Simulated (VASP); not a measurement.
# Band edges against the vacuum: F-terminated Ge(111), part 2 of 3

Aim: ionisation energy and electron affinity of F-terminated Ge(111), from a slab and a bulk run lined up through core potentials.

VASP 6.6.1, plane waves and PAW; the level of theory is named at each step.

So far. Step 2 (Relaxing the bulk crystal): The run ended after 2 ionic steps, 0.005 eV below its first step, once forces and stress met EDIFFG = -0.02. Step 3 (Band edges of the bulk): The run ends at a pressure of -0.19 GPa.

### 4. Surface relaxation

This step: PBEsol; plane waves and PAW (Ge, H, F) (VASP 6.6.1).

System of this step: F-terminated Ge(111). The cell holds 12 atoms: 10 Ge, 1 H and 1 F. Cell: a = 4.035 Å, b = 4.035 Å, c = 33.313 Å, α = 90.0°, β = 90.0°, γ = 60.0°. It derives from Ge. 10 layers of Ge at this functional's lattice, F on top and H below. Vacuum lies along c.

All atoms relax at the fixed cell.

Input file INCAR:

```
SYSTEM = Ge10HF
PREC = Normal
ENCUT = 440
EDIFF = 1E-05
NELM = 120
ISMEAR = 0
SIGMA = 0.03
LREAL = .FALSE.
ALGO = Fast
GGA = PS
NBANDS = 36
LORBIT = 11
LWAVE = .FALSE.
LCHARG = .FALSE.
KPAR = 4
LASPH = .TRUE.
IBRION = 2
NSW = 60
ISIF = 2
EDIFFG = -0.03
POTIM = 0.4
MAXMIX = 40
IDIPOL = 3
LDIPOL = .TRUE.
DIPOL = 0.5 0.5 0.498
```

Input file POSCAR:

```
Ge10HF
1.0
    4.0352650966      0.0000000000      0.0000000000
    2.0176325483      3.4946420847      0.0000000000
    0.0000000000      0.0000000000     33.3128156567
Ge H F
10 1 1
Direct
    0.3333333300      0.3333333300      0.2869766400
    0.6666666700      0.6666666700      0.3117027100
    0.6666666700      0.6666666700      0.3858809300
    0.0000000000      0.0000000000      0.4106070000
    0.0000000000      0.0000000000      0.4847852100
    0.3333333300      0.3333333300      0.5095112800
    0.3333333300      0.3333333300      0.5836894900
    0.6666666700      0.6666666700      0.6084155600
    0.6666666700      0.6666666700      0.6825937800
    0.0000000000      0.0000000000      0.7073198500
    0.3333333300      0.3333333300      0.2401478200
    0.0000000000      0.0000000000      0.7598521800
```

Input file KPOINTS:

```
Automatic mesh
0
Gamma
9 9 1
0 0 0
```

The projector-augmented-wave data sets are Ge, H and F (PBE family, release 64).

Launch:

```bash
$ mpirun -np 4 vasp_std
```

What it wrote:

```text
[banner, memory and clock lines left out]
running    4 mpi-ranks, on    1 nodes
 distrk:  each k-point on    1 cores,    4 groups
 distr:  one band on    1 cores,    1 groups

 POSCAR found type information on POSCAR GeH F
 POSCAR found :  3 types and      12 ions
 [... a notice as in an earlier step ...]

 LDA part: xc-table for (Slater+PW92), standard interpolation
 POSCAR, INCAR and KPOINTS ok, starting setup
 FFT: planning ... GRIDC
 FFT: planning ... GRID_SOFT
 FFT: planning ... GRID
 WAVECAR not read
 entering main loop
       N       E                     dE             d eps       ncg     rms          rms(c)
DAV:   1     0.252731227870E+03    0.25273E+03   -0.15162E+04   888   0.889E+02
DAV:   2    -0.259202789294E+02   -0.27865E+03   -0.26544E+03  1196   0.174E+02
DAV:   3    -0.570652739163E+02   -0.31145E+02   -0.30651E+02  1040   0.646E+01
DAV:   4    -0.579631646348E+02   -0.89789E+00   -0.89250E+00  1124   0.115E+01
DAV:   5    -0.579902188075E+02   -0.27054E-01   -0.27032E-01  1144   0.188E+00    0.872E+00
RMM:   6    -0.567997116596E+02    0.11905E+01   -0.30943E+00   864   0.610E+00    0.482E+00
RMM:   7    -0.565627728142E+02    0.23694E+00   -0.41510E-01   865   0.220E+00    0.240E+00
RMM:   8    -0.565209228830E+02    0.41850E-01   -0.25966E-01   869   0.189E+00    0.466E-01
RMM:   9    -0.564908680773E+02    0.30055E-01   -0.43468E-02   913   0.743E-01    0.241E-01
RMM:  10    -0.564903687059E+02    0.49937E-03   -0.98955E-03   903   0.350E-01    0.109E-01
RMM:  11    -0.564909003813E+02   -0.53168E-03   -0.29659E-03   933   0.189E-01    0.574E-02
RMM:  12    -0.564912404681E+02   -0.34009E-03   -0.98067E-04   878   0.109E-01    0.267E-02
RMM:  13    -0.564913452567E+02   -0.10479E-03   -0.36527E-04   864   0.629E-02    0.162E-02
RMM:  14    -0.564915347407E+02   -0.18948E-03   -0.25484E-04   829   0.483E-02    0.918E-03
RMM:  15    -0.564916262064E+02   -0.91466E-04   -0.93647E-05   752   0.259E-02    0.762E-03
RMM:  16    -0.564917122049E+02   -0.85998E-04   -0.37967E-05   681   0.197E-02    0.407E-03
RMM:  17    -0.564917676759E+02   -0.55471E-04   -0.13696E-05   615   0.101E-02    0.316E-03
RMM:  18    -0.564918132019E+02   -0.45526E-04   -0.10932E-05   586   0.854E-03    0.250E-03
RMM:  19    -0.564918376648E+02   -0.24463E-04   -0.46634E-06   531   0.689E-03    0.214E-03
RMM:  20    -0.564918498103E+02   -0.12145E-04   -0.15451E-06   409   0.390E-03    0.672E-04
RMM:  21    -0.564918536423E+02   -0.38320E-05   -0.65246E-07   366   0.326E-03
   1 F= -.56491854E+02 E0= -.56491795E+02  d E =-.564919E+02
 curvature:   0.00 expect dE= 0.000E+00 dE for cont linesearch  0.000E+00
 trial: gam= 0.00000 g(F)=  0.518E-01 g(S)=  0.000E+00 ort = 0.000E+00 (trialstep = 0.100E+01)
 search vector abs. value=  0.518E-01
 bond charge predicted
       N       E                     dE             d eps       ncg     rms          rms(c)
DAV:   1    -0.564924330405E+02   -0.58323E-03   -0.27143E+00   976   0.796E+00    0.475E-01
RMM:   2    -0.565029244517E+02   -0.10491E-01   -0.12238E-01   871   0.160E+00    0.510E-01
RMM:   3    -0.564974458687E+02    0.54786E-02   -0.30504E-02   897   0.811E-01    0.116E-01
RMM:   4    -0.564971741198E+02    0.27175E-03   -0.68172E-03   915   0.365E-01    0.421E-02
RMM:   5    -0.564974753488E+02   -0.30123E-03   -0.13406E-03   919   0.163E-01    0.366E-02
RMM:   6    -0.564976586508E+02   -0.18330E-03   -0.29443E-04   862   0.707E-02    0.881E-03
RMM:   7    -0.564977567151E+02   -0.98064E-04   -0.89134E-05   787   0.345E-02    0.610E-03
RMM:   8    -0.564978680037E+02   -0.11129E-03   -0.32705E-05   688   0.207E-02    0.366E-03
RMM:   9    -0.564979091183E+02   -0.41115E-04   -0.11812E-05   590   0.113E-02    0.491E-03
RMM:  10    -0.564979456724E+02   -0.36554E-04   -0.68363E-06   562   0.884E-03    0.115E-03
RMM:  11    -0.564979535013E+02   -0.78288E-05   -0.15005E-06   466   0.472E-03
   2 F= -.56497954E+02 E0= -.56497953E+02  d E =-.609986E-02
[... from here on, the cycles between the ionic steps are left out ...]
   3 F= -.56506041E+02 E0= -.56506034E+02  d E =-.141871E-01
   4 F= -.56511907E+02 E0= -.56511906E+02  d E =-.586665E-02
   5 F= -.56513936E+02 E0= -.56513936E+02  d E =-.789535E-02
   6 F= -.56516761E+02 E0= -.56516761E+02  d E =-.282533E-02
   7 F= -.56516970E+02 E0= -.56516970E+02  d E =-.303380E-02
   8 F= -.56518010E+02 E0= -.56518010E+02  d E =-.103999E-02
   9 F= -.56518487E+02 E0= -.56518487E+02  d E =-.151755E-02
  10 F= -.56518944E+02 E0= -.56518944E+02  d E =-.456869E-03
  11 F= -.56519158E+02 E0= -.56519158E+02  d E =-.670455E-03
  12 F= -.56519585E+02 E0= -.56519585E+02  d E =-.427624E-03
  13 F= -.56519676E+02 E0= -.56519675E+02  d E =-.517691E-03
  14 F= -.56519779E+02 E0= -.56519779E+02  d E =-.621619E-03
  15 F= -.56519926E+02 E0= -.56519926E+02  d E =-.146204E-03
  16 F= -.56520284E+02 E0= -.56520283E+02  d E =-.504139E-03
  17 F= -.56520685E+02 E0= -.56520684E+02  d E =-.905052E-03
  18 F= -.56520722E+02 E0= -.56520722E+02  d E =-.942640E-03
  19 F= -.56520998E+02 E0= -.56520998E+02  d E =-.276176E-03
  20 F= -.56521588E+02 E0= -.56521587E+02  d E =-.865435E-03
  21 F= -.56521687E+02 E0= -.56521686E+02  d E =-.964904E-03
  22 F= -.56521815E+02 E0= -.56521815E+02  d E =-.109326E-02
  23 F= -.56521817E+02 E0= -.56521816E+02  d E =-.109477E-02
  24 F= -.56521823E+02 E0= -.56521822E+02  d E =-.110040E-02
  25 F= -.56521823E+02 E0= -.56521822E+02  d E =-.110087E-02
  26 F= -.56521822E+02 E0= -.56521822E+02  d E =-.110033E-02
  27 F= -.56522046E+02 E0= -.56522045E+02  d E =-.223363E-03
 trial-energy change:   -0.000223  1 .order   -0.000211   -0.000330   -0.000093
 step:   1.2591(harm=  1.2591)  dis= 0.00470  next Energy=   -56.522052 (dE=-0.229E-03)
 bond charge predicted
       N       E                     dE             d eps       ncg     rms          rms(c)
DAV:   1    -0.565220380544E+02   -0.11111E-05   -0.12709E-02   908   0.567E-01    0.241E-02
RMM:   2    -0.565220751420E+02   -0.37088E-04   -0.41345E-04   892   0.941E-02    0.239E-02
RMM:   3    -0.565220786327E+02   -0.34907E-05   -0.49465E-05   705   0.357E-02
  28 F= -.56522079E+02 E0= -.56522078E+02  d E =-.256185E-03
 curvature:  -3.59 expect dE=-0.474E-03 dE for cont linesearch -0.137E-05
 trial: gam= 0.14417 g(F)=  0.132E-03 g(S)=  0.000E+00 ort = 0.281E-04 (trialstep = 0.976E+00)
 search vector abs. value=  0.183E-03
 reached required accuracy - stopping structural energy minimisation
```

Wall time 5.1 min (4 MPI ranks of Intel Xeon Platinum 8559C (Emerald Rapids), shared host); peak memory 1.7 GiB; 20 min of CPU time.

OUTCAR, selected parts (step 4):

```text
  LATTYP: Found a hexagonal cell.
 ALAT       =     4.0352650966
 C/A-ratio  =     8.2554218518

 Subroutine GETGRP returns: Found  6 space group operations
 (whereof  6 operations were pure point group operations)

The static configuration has the point symmetry C_3v.

 Found     12 irreducible k-points:

   k-points           NKPTS =     12   k-points in BZ     NKDIM =     12   number of bands    NBANDS=     36

   dimension x,y,z NGX =    24 NGY =   24 NGZ =  180
   dimension x,y,z NGXF=    48 NGYF=   48 NGZF=  360

   ENCUT  =  440.0 eV  32.34 Ry    5.69 a.u.   6.90  6.90 56.98*2*pi/ulx,y,z

   NELECT =      48.0000    total number of electrons

 dipolmoment           0.000000      0.000000      0.230613 electrons x Angstroem

 E-fermi :  -0.9854

 k-point     1 :       0.0000    0.0000    0.0000
  band No.  band energies     occupation
    ...
     20      -1.7682      2.00000
     21      -1.3635      2.00000
     22      -1.3635      2.00000
     23      -1.0596      1.99953
     24      -1.0596      1.99953
     25      -0.9152      0.00094
     26      -0.8082      0.00000
     27      -0.6839      0.00000
     28      -0.4860      0.00000
     29      -0.1905      0.00000
    ...

 k-point     2 :       0.1111    0.0000    0.0000
  band No.  band energies     occupation
    ...
     20      -2.3811      2.00000
     21      -2.0147      2.00000
     22      -1.8301      2.00000
     23      -1.5816      2.00000
     24      -1.2667      2.00000
     25       0.1311      0.00000
     26       0.1972      0.00000
     27       0.3243      0.00000
     28       0.5726      0.00000
     29       0.8128      0.00000
    ...

  Total       -0.1328305     -0.1328305     -0.4445238      0.0000000      0.0000000      0.0000000
  in kB       -0.4530249     -0.4530249     -1.5160707      0.0000000      0.0000000      0.0000000
  external PRESSURE =      -0.8073735 kB  Pullay stress =       0.0000000 kB

  energy-cutoff  :      440.00
  volume of cell :      469.77
      direct lattice vectors                 reciprocal lattice vectors
     4.035265097  0.000000000  0.000000000     0.247815193 -0.143076169  0.000000000
     2.017632548  3.494642085  0.000000000     0.000000000  0.286152337  0.000000000
     0.000000000  0.000000000 33.312815657     0.000000000  0.000000000  0.030018477

 POSITION                                       TOTAL-FORCE (eV/Angst)
 -----------------------------------------------------------------------------------
      2.01763      1.16488      9.62901         0.000000      0.000000     -0.013530
      4.03527      2.32976     10.40811         0.000000      0.000000      0.018463
      4.03527      2.32976     12.86630         0.000000      0.000000      0.021293
      0.00000      0.00000     13.68972        -0.000000      0.000000     -0.022931
      0.00000      0.00000     16.15582         0.000000      0.000000     -0.026949
      2.01763      1.16488     16.97146         0.000000     -0.000000      0.019016
      2.01763      1.16488     19.43670         0.000000     -0.000000      0.003180
      4.03527      2.32976     20.26130         0.000000      0.000000     -0.003971
      4.03527      2.32976     22.73015        -0.000000      0.000000      0.002045
      0.00000      0.00000     23.47356        -0.000000     -0.000000     -0.018612
      2.01763      1.16488      8.06362         0.000000      0.000000      0.000783
      0.00000      0.00000     25.24114         0.000000      0.000000      0.021213
 -----------------------------------------------------------------------------------
    total drift:                                0.000008      0.000005     -0.000169

  FREE ENERGIE OF THE ION-ELECTRON SYSTEM (eV)
  ---------------------------------------------------
  free  energy   TOTEN  =       -56.5220786327 eV

  energy  without entropy=      -56.5220768385  energy(sigma->0) =      -56.52207774

 vacuum level on the upper side and lower side of the slab         5.933         3.015

 total charge
# of ion       s       p       d       tot
------------------------------------------
    1        1.114   1.311   0.070   2.495
    2        1.126   1.265   0.058   2.448
    3        1.132   1.244   0.058   2.434
    4        1.135   1.238   0.058   2.431
    5        1.135   1.239   0.058   2.432
    6        1.135   1.239   0.058   2.432
    7        1.136   1.235   0.058   2.430
    8        1.134   1.237   0.058   2.429
    9        1.140   1.281   0.055   2.475
   10        1.113   1.193   0.143   2.449
   11        0.518   0.011   0.000   0.529
   12        1.764   4.304   0.000   6.068
--------------------------------------------------
tot         13.583  16.797   0.673  31.053

[... 1 part as in an earlier step ...]

[... 7 further parts left out ...]
```

CONTCAR:

```
Ge10HF
   1.00000000000000
     4.0352650965999999    0.0000000000000000    0.0000000000000000
     2.0176325482999999    3.4946420847000002    0.0000000000000000
     0.0000000000000000    0.0000000000000000   33.3128156567000033
  Ge              H               F
    10     1     1
Direct
     0.3333333300000021    0.3333333300000021    0.2890483580058880
     0.6666666699999979    0.6666666699999979    0.3124354928949432
     0.6666666699999979    0.6666666699999979    0.3862265899720676
     0.0000000000000000    0.0000000000000000    0.4109444580375308
     0.0000000000000000    0.0000000000000000    0.4849732329717771
     0.3333333300000021    0.3333333300000021    0.5094574963346543
     0.3333333300000021    0.3333333300000021    0.5834600438370009
     0.6666666699999979    0.6666666699999979    0.6082135079080238
     0.6666666699999979    0.6666666699999979    0.6823244522878669
     0.0000000000000000    0.0000000000000000    0.7046406751214274
     0.3333333300000021    0.3333333300000021    0.2420576651065496
     0.0000000000000000    0.0000000000000000    0.7577004775222537
```

The gap is read on the k-mesh alone, so it is an upper bound where the band edges lie off the mesh. The run keeps the 6 symmetry operations of its start, so it cannot find a distortion of lower symmetry.

Step by step (22 of 28):

```csv
step,energy less that of the first step (eV),largest force (eV/Å)
1,0.0000,0.9073
2,-0.0061,0.8827
4,-0.0201,0.2035
5,-0.0221,0.2158
6,-0.0249,0.0988
7,-0.0251,0.1158
9,-0.0266,0.0753
10,-0.0271,0.0441
11,-0.0273,0.0593
13,-0.0278,0.0719
14,-0.0279,0.1093
15,-0.0281,0.0932
16,-0.0284,0.0559
18,-0.0289,0.0692
19,-0.0291,0.0575
20,-0.0297,0.0367
22,-0.0300,0.0490
23,-0.0300,0.0561
24,-0.0300,0.0513
25,-0.0300,0.0544
27,-0.0302,0.0351
28,-0.0302,0.0269
```

The atoms that moved most (Å):

```csv
atom,dx,dy,dz,length
Ge10,0.000,0.000,-0.089,0.089
F12,0.000,0.000,-0.072,0.072
Ge1,0.000,0.000,0.069,0.069
H11,0.000,0.000,0.064,0.064
Ge2,0.000,0.000,0.024,0.024
Ge3,0.000,0.000,0.012,0.012
Ge4,0.000,0.000,0.011,0.011
Ge9,0.000,0.000,-0.009,0.009
```

Final coordinates:

```xyz
12
Lattice="4.0353 0.0000 0.0000 2.0176 3.4946 0.0000 0.0000 0.0000 33.3128" Properties=species:S:1:pos:R:3
Ge    2.0176    1.1649    9.6290
Ge    4.0353    2.3298   10.4081
Ge    4.0353    2.3298   12.8663
Ge    0.0000    0.0000   13.6897
Ge    0.0000    0.0000   16.1558
Ge    2.0176    1.1649   16.9715
Ge    2.0176    1.1649   19.4367
Ge    4.0353    2.3298   20.2613
Ge    4.0353    2.3298   22.7301
Ge    0.0000    0.0000   23.4736
H     2.0176    1.1649    8.0636
F     0.0000    0.0000   25.2411
```

Numbers from this step:

| Quantity | Value |
| --- | --- |
| electronic cycles | 149 |
| electrons | 48 |
| free energy (TOTEN) | -56.5221 eV |
| Fermi energy | -0.9854 eV |
| metallic | no |
| dipole moment | 0, 0, 0.2306 e·Å |
| gap on the k-mesh | 0.1444 eV |
| least direct gap on the k-mesh | 0.1444 eV |

The run ended after 28 ionic steps, 0.030 eV below its first step, once the forces on the free atoms met EDIFFG = -0.03.

VASP counts the dipole in electrons times Å, so a positive number points the physical dipole along −c.

[end of part 2 of 3]

[Lines on the potential files, build, host, timing and source positions are cut from VASP's logs without a mark.]

[Logs are printed without paths, hosts, clocks, repeated set-up lines and the standing remarks that a program may print on its own settings, such as how far it seeks lower states.]

[Hosts, paths, dates, database ids (printed as entryN), source tags and the programs' standing remarks are cut or masked in the printed files.]

[Runs that stopped without an error message from VASP are left out.]

[In band tables of VASP the shares of atoms and orbitals are scaled to a sum of 1 inside the atoms' spheres.]
